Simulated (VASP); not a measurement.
Given:

```
CELL_PARAMETERS angstrom
      4.45240     2.46989     2.46989
      2.46989     4.45240     2.46989
      2.46989     2.46989     4.45240
ATOMIC_POSITIONS crystal
  Fe 0.00000 0.00000 0.00000
  Fe 0.50000 0.50000 0.50000
  O  0.25000 0.25000 0.25000
  O  0.75000 0.75000 0.75000
```
Starting moments (μB, in the order of the record's atoms Fe Fe O O): 4.0 -4.0 0.0 0.0.

The numbers are results of PBEsol GGA, VASP's PBE PAW potentials (set 64) (plane waves; VASP 6.6.1), not measurements. Numerical set-up: 520 eV cut-off, 11×11×11 Γ-centred mesh, first-order Methfessel-Paxton smearing of 0.10 eV, potentials Fe O.

Estimate the cell moment, energy per atom (σ→0), band gap (on the k-mesh) with the smallest direct gap where there is one.

```json
{
 "band gap (on the k-mesh)": "none (metal, semimetal or under 0.01 eV)",
 "cell_moment": "0.00 μB",
 "energy per atom (σ→0)": "-7.971 eV/atom"
}
```

Give the moment on each site (PAW-sphere projection).

| site | moment (μB) |
|---|---|
| Fe1 | 3.33 |
| Fe2 | -3.33 |
| O3 | 0.00 |
| O4 | 0.00 |

Only differences to runs with the same potentials and settings are physical.

The compound is FeO in the rock salt, AFM-II order structure. It was relaxed first, which changed the volume by -9 %. The start is the result of an earlier pass.
